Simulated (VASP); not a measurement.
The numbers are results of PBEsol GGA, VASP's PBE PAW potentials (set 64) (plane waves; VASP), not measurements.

VASP input:

### KPOINTS
```
k-points along high-symmetry lines
10
Line-mode
Reciprocal
  0.000000   0.000000   0.000000 ! GAMMA
  0.500000   0.000000   0.000000 ! M

  0.500000   0.000000   0.000000 ! M
  0.333333   0.333333   0.000000 ! K

  0.333333   0.333333   0.000000 ! K
  0.000000   0.000000   0.000000 ! GAMMA

  0.000000   0.000000   0.000000 ! GAMMA
  0.000000   0.000000   0.500000 ! A

  0.000000   0.000000   0.500000 ! A
  0.500000   0.000000   0.500000 ! L

  0.500000   0.000000   0.500000 ! L
  0.333333   0.333333   0.500000 ! H

  0.333333   0.333333   0.500000 ! H
  0.000000   0.000000   0.500000 ! A

  0.500000   0.000000   0.500000 ! L
  0.500000   0.000000   0.000000 ! M

  0.333333   0.333333   0.500000 ! H
  0.333333   0.333333   0.000000 ! K
```

**POSCAR**
```
VGe
1.0
  2.8756889625   0.0000000000   0.0000000000
 -1.4378444812   2.4904196559   0.0000000000
  0.0000000000   0.0000000000   7.7914808866
V Ge
2 2
Cartesian
  2.8756889625   0.0000000000   0.0000000000
  2.8756889625   0.0000000000   3.8957404433
 -0.0000014378   1.6602806007   1.9478702216
  1.4378459191   0.8301390552   5.8436106649
```

**INCAR**
```
SYSTEM = VGe
PREC = Accurate
ENCUT = 400
EDIFF = 1E-7
NELM = 100
ALGO = Normal
LREAL = .FALSE.
LASPH = .TRUE.
ISMEAR = 0
SIGMA = 0.05
GGA = PS
LMAXMIX = 4
LWAVE = .FALSE.
LCHARG = .FALSE.
LORBIT = 11
ICHARG = 11
```

POTCAR, in this order: V_sv Ge_d (PBE.64 set). Program: vasp_std. Read from the step before: CHGCAR.

The resulting files:

**OUTCAR**
```
 ion  position               nearest neighbor table
   1  0.000  0.000  0.000-   3 2.56   4 2.56   3 2.56   4 2.56   4 2.56   3 2.56
   2  0.000  0.000  0.500-   3 2.56   4 2.56   3 2.56   4 2.56   4 2.56   3 2.56
   3  0.333  0.667  0.250-   1 2.56   2 2.56   1 2.56   2 2.56   1 2.56   2 2.56
   4  0.667  0.333  0.750-   1 2.56   2 2.56   1 2.56   2 2.56   1 2.56   2 2.56
  LATTYP: Found a hexagonal cell.
 ALAT       =     2.8756889625
 C/A-ratio  =     2.7094310227
 Subroutine PRICEL returns:
 Original cell was already a primitive cell.
 Subroutine GETGRP returns: Found 24 space group operations
The static configuration has the point symmetry D_3d.
 The point group associated with its full space group is D_6h.
The dynamic configuration has the point symmetry D_3d.
 Subroutine INISYM returns: Found 24 space group operations
   k-points           NKPTS =     90   k-points in BZ     NKDIM =     90   number of bands    NBANDS=     32
   number of dos      NEDOS =    301   number of ions     NIONS =      4
   total plane-waves  NPLWV =  21600
   dimension x,y,z NGX =    20 NGY =   20 NGZ =   54
   dimension x,y,z NGXF=    40 NGYF=   40 NGZF=  108
   ions per type =               2   2
   PREC   = accura    normal or accurate (medium, high low for compatibility)
   ISTART =      0    job   : 0-new  1-cont  2-samecut
   ICHARG =     11    charge: 1-file 2-atom 10-const
   ISPIN  =      1    spin polarized calculation?
...
```

**OSZICAR**
```
       N       E                     dE             d eps       ncg     rms          rms(c)
DAV:   1     0.493777615163E+03    0.49378E+03   -0.25165E+04  7416   0.367E+03
DAV:   2     0.304321213555E+02   -0.46335E+03   -0.45563E+03  5880   0.745E+02
DAV:   3    -0.289531661355E+02   -0.59385E+02   -0.58514E+02  6648   0.194E+02
DAV:   4    -0.312194497372E+02   -0.22663E+01   -0.22523E+01  6288   0.432E+01
DAV:   5    -0.312766321753E+02   -0.57182E-01   -0.57166E-01  7216   0.725E+00
DAV:   6    -0.312781562186E+02   -0.15240E-02   -0.15240E-02  6536   0.100E+00
DAV:   7    -0.312782088895E+02   -0.52671E-04   -0.52671E-04  7688   0.177E-01
DAV:   8    -0.312782102051E+02   -0.13156E-05   -0.13160E-05  6528   0.242E-02
DAV:   9    -0.312782102730E+02   -0.67932E-07   -0.67603E-07  5288   0.522E-03
   1 F= -.31278210E+02 E0= -.31273594E+02  d E =-.923295E-02
```

File OUTCAR:
```
 val. band max:        9.7782661284   @ k =   0.0000   0.0000   0.5000

 cond. band min:       9.7911519837   @ k =   0.4074   0.1852   0.0000



 k-point     1 :       0.0000    0.0000    0.0000
  band No.  band energies     occupation
      1     -54.1482      2.00000
      2     -54.1477      2.00000
      3     -28.2594      2.00000
      4     -28.2375      2.00000
      5     -27.8920      2.00000
      6     -27.8920      2.00000
      7     -27.8918      2.00000
      8     -27.8918      2.00000
      9     -14.6791      2.00000
     10     -14.6791      2.00000
     11     -14.6763      2.00000
     12     -14.6763      2.00000
     13     -14.5743      2.00000
     14     -14.5689      2.00000
     15     -14.5274      2.00000
     16     -14.5274      2.00000
     17     -14.5212      2.00000
     18     -14.5212      2.00000
     19      -3.1738      2.00000
     20      -2.0317      2.00000
     21       2.8918      2.00000
     22       7.0252      2.00000
     23       7.4158      2.00000
     24       9.0455      2.00000
     25       9.6584      1.99976
     26       9.6584      1.99976
     27       9.8964      0.00222
     28       9.8964      0.00222
     29      10.7175      0.00000
     30      10.7175      0.00000
     31      10.9792      0.00000
     32      10.9792      0.00000

 k-point     2 :       0.0556    0.0000    0.0000
  band No.  band energies     occupation
      1     -54.1467      2.00000
      2     -54.1461      2.00000
      3     -28.2573      2.00000
      4     -28.2359      2.00000
      5     -27.9032      2.00000
      6     -27.9027      2.00000
      7     -27.8944      2.00000
      8     -27.8944      2.00000
      9     -14.6798      2.00000
     10     -14.6771      2.00000
     11     -14.6752      2.00000
     12     -14.6724      2.00000
     13     -14.5716      2.00000
     14     -14.5664      2.00000
     15     -14.5291      2.00000
     16     -14.5279      2.00000
     17     -14.5238      2.00000
...
```

The density is held fixed in this step, so its total energy and stress have no physical meaning. VGe is a metal here: band 27 is full at M but almost empty at Γ. The "val. band max" and "cond. band min" lines only give the sampled levels just below and above the Fermi level, not the edges of a gap.

The structure was generated: VGe was put into the NiAs type (P6_3/mmc), which need not be its known phase. It was relaxed first, which changed the volume by -17 % and the shape strongly: a fell from 3.82 to 2.88 Å and c rose from 5.33 to 7.79 Å. The cell keeps the symmetry and sites of NiAs, but its c/a of 2.71 is far from that of usual NiAs-type compounds. The run is not spin-polarised, so no magnetic state was tried.
